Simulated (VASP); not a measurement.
VASP runs on Te$_{2}$Au (space group C2/m) share one base input (PBEsol GGA, plane waves, VASP's PBE PAW potentials (set 64)) and change the settings named in each case.

KPOINTS:
```
K-points
0
Gamma
7 7 5
```

POSCAR:
```
Te2Au
1
    3.6220850000    -2.1045500000     0.0000000000
    3.6220850000     2.1045500000     0.0000000000
   -0.0107710000     0.0000000000     5.1944890000
Te Au
2 1
Direct
  0.3186700000   0.3186700000   0.2891200000
  0.6813300000   0.6813300000   0.7108800000
  0.0000000000   0.0000000000   0.0000000000
```

**INCAR**
```
SYSTEM = Te2Au
PREC = Accurate
ENCUT = 300
EDIFF = 1E-6
NELM = 100
ALGO = Normal
LREAL = .FALSE.
LASPH = .TRUE.
ISMEAR = 0
SIGMA = 0.1
GGA = PS
LMAXMIX = 6
LWAVE = .FALSE.
LCHARG = .FALSE.
ISIF = 2
```

POTCAR, in this order: Te Au (PBE.64 set). Program: vasp_std.

| change | E(σ→0) (eV/atom) | pressure (GPa) | largest force (eV/Å) | −TS (eV) |
|---|---|---|---|---|
| base run | -3.7573 | -2.82 | 0.095 | -0.0043 |
| GGA removed, POTCAR Te Au (LDA.64 set) | -4.1103 | -4.37 | 0.151 | -0.0044 |
| GGA_COMPAT = .FALSE., LNONCOLLINEAR = .TRUE., LSORBIT = .TRUE., MAGMOM = 0.0 0.0 0.0 0.0 0.0 0.0 0.0 0.0 0.0, program vasp_ncl | -3.9261 | -2.77 | 0.126 | -0.0040 |
| KPOINTS 5×5×4 Γ-centred mesh | -3.7513 | -2.67 | 0.018 | -0.0083 |
 Energies of different potentials or functionals have different zeros.  Unless said otherwise, spin-orbit coupling is left out, though it shifts the bands of the heavy elements here. At 300 eV the pressure can carry a Pulay error. The k-mesh isn't shown to be converged: between 5×5×4 and 7×7×5 the largest force moves by more than it does with LDA or spin-orbit coupling, and the pressure by more than with spin-orbit coupling, so these smaller shifts may be due to the mesh.

Left out are runs that ran out of time, are held back, or changed the cell or the kind of run, fixed moments of cells without a moment, rows past the twelfth, gaps on odd meshes, pressures of charged cells and columns that move by less than the noise.

The structure comes from a computed database's Te2Au entry; how it stands against other phases isn't given here. The cell was not relaxed at this level, forces remain on its atoms.
